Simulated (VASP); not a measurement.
Given:

```
Cd
1.0
    3.14220     0.00000     0.00000
   -1.57110     2.72122     0.00000
    0.00000     0.00000    10.11005
Cd
4
Direct
  0.99219   0.99715   0.99592
  0.00499   0.99611   0.50126
  0.33732   0.68453   0.25018
  0.66550   0.32222   0.75264
```

Calculation: PBE GGA, VASP's PBE PAW potentials (set 64) (plane waves; VASP). Run with 300 eV cut-off, 11×11×3 Γ-centred mesh, Fermi-Dirac smearing of 0.14 eV, potentials Cd.

At this cut-off the stress carries a Pulay error, which pulls relaxed volumes low.

Problem. Give the force on each atom (eV/Å).

Solution. 
| atom | Fx | Fy | Fz |
|---|---|---|---|
| Cd1 | 0.016 | 0.003 | 0.211 |
| Cd2 | -0.014 | 0.010 | 0.011 |
| Cd3 | 0.008 | -0.023 | -0.057 |
| Cd4 | -0.009 | 0.010 | -0.165 |

Problem. Give the stress tensor in GPa (positive for a compressed cell).

Solution. 
```
2.14  0.03  0.01
0.03  2.39  0.00
0.01  0.00  3.53
```
The pressure is its mean diagonal, 2.69 GPa.

The structure was generated: Cd was put into an ordered model structure, which need not be its known phase. The cell was not relaxed at this level, atoms are displaced from their ideal sites.
